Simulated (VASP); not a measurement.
Output of a VASP run:

**OSZICAR**
```
       N       E                     dE             d eps       ncg     rms          rms(c)
DAV:   1     0.387164195091E+03    0.38716E+03   -0.11517E+04 66120   0.642E+02
DAV:   2     0.462988124228E+02   -0.34087E+03   -0.30206E+03 52120   0.273E+02
DAV:   3    -0.170096322820E+02   -0.63308E+02   -0.61819E+02 56216   0.732E+01
DAV:   4    -0.196626543553E+02   -0.26530E+01   -0.26479E+01 58304   0.161E+01
DAV:   5    -0.197071401098E+02   -0.44486E-01   -0.44479E-01 64136   0.222E+00    0.798E+00
DAV:   6    -0.191761208171E+02    0.53102E+00   -0.53356E-01 78480   0.278E+00    0.515E+00
DAV:   7    -0.191574535940E+02    0.18667E-01   -0.11954E-01 68608   0.859E-01    0.226E+00
DAV:   8    -0.191548602578E+02    0.25933E-02   -0.11916E-02 64744   0.386E-01    0.145E-01
DAV:   9    -0.191547368043E+02    0.12345E-03   -0.15069E-03 63376   0.123E-01    0.899E-02
DAV:  10    -0.191547493357E+02   -0.12531E-04   -0.15574E-04 66160   0.389E-02    0.407E-02
DAV:  11    -0.191547664878E+02   -0.17152E-04   -0.39393E-05 60336   0.184E-02    0.166E-02
DAV:  12    -0.191547630420E+02    0.34458E-05   -0.62803E-06 72888   0.964E-03    0.455E-03
DAV:  13    -0.191547632913E+02   -0.24930E-06   -0.93130E-07 60616   0.300E-03    0.231E-03
DAV:  14    -0.191547632617E+02    0.29625E-07   -0.48516E-08 36680   0.679E-04
   1 F= -.19154763E+02 E0= -.19154763E+02  d E =-.266466E-15
 imaginary and real dielectric function
```

OUTCAR:
```
------------------------ aborting loop because EDIFF is reached ----------------------------------------
  FORCE on cell =-STRESS in cart. coord.  units (eV):
  Direction    XX          YY          ZZ          XY          YZ          ZX
  --------------------------------------------------------------------------------------
  Total       -0.0016843     -0.0137556     -0.0180986      0.0000000     -0.0000000      0.0000000
  in kB       -0.0292882     -0.2391896     -0.3147066      0.0000000     -0.0000000      0.0000000
  external PRESSURE =      -0.1943948 kB  Pullay stress =       0.0000000 kB
  volume of cell :       92.14
      direct lattice vectors                 reciprocal lattice vectors
     2.017727882 -5.651118863  0.000000000     0.247803485 -0.088478054  0.000000000
     2.017727882  5.651118863  0.000000000     0.247803485  0.088478054  0.000000000
     0.000000000  0.000000000  4.040374253     0.000000000  0.000000000  0.247501825
  FREE ENERGIE OF THE ION-ELECTRON SYSTEM (eV)
  ---------------------------------------------------
  free  energy   TOTEN  =       -19.1547632617 eV

  energy  without entropy=      -19.1547632617  energy(sigma->0) =      -19.15476326

 plasma frequency squared (from intraband transitions) (eV^2)
  --------------------------------------------------------------------------------------
       0.000       0.000       0.000
       0.000       0.000       0.000
       0.000       0.000       0.000

 plasma frequency squared (from interband transitions, int dw w eps(2)(w)) (eV^2)
  --------------------------------------------------------------------------------------
     388.259       0.000       0.000       0.000       0.000       0.000
       0.000       0.000     389.348       0.000       0.000       0.000
       0.000       0.000       0.000      -0.000     389.110       0.000
```
(Selected blocks of OUTCAR.)

### POSCAR
```
SnS
1
    2.0177278818    -5.6511188627    -0.0000000000
    2.0177278818     5.6511188627     0.0000000000
    0.0000000000     0.0000000000     4.0403742526
Sn S
2 2
Direct
  0.8772937130   0.1227062870   0.7500000000
  0.1227062870   0.8772937130   0.2500000000
  0.6482630764   0.3517369236   0.7500000000
  0.3517369236   0.6482630764   0.2500000000
```

Task: Write an INCAR and KPOINTS that could have produced this output.

Result: This is not unique; one that fits is the input of the run itself, PBEsol GGA, plane waves, VASP's PBE PAW potentials (set 64).

File KPOINTS:
```
kpoints
0
Gamma
  13 13 13
0 0 0
```

INCAR:
```
SYSTEM = SnS
PREC = Accurate
ENCUT = 400
EDIFF = 1E-7
NELM = 100
ALGO = Normal
LREAL = .FALSE.
LASPH = .TRUE.
ISMEAR = 0
SIGMA = 0.01
GGA = PS
LMAXMIX = 4
LWAVE = .FALSE.
LCHARG = .FALSE.
LOPTICS = .TRUE.
NBANDS = 72
NEDOS = 1001
CSHIFT = 0.1
```

POTCAR, in this order: Sn_d S (PBE.64 set). Program: vasp_std.

The dielectric response may not be converged in the k-mesh; for small gaps it tends to come out too large.

The structure comes from a computed database's SnS entry (Cmcm); how it stands against other phases isn't given here. It was relaxed first, which changed the volume by -7 %.
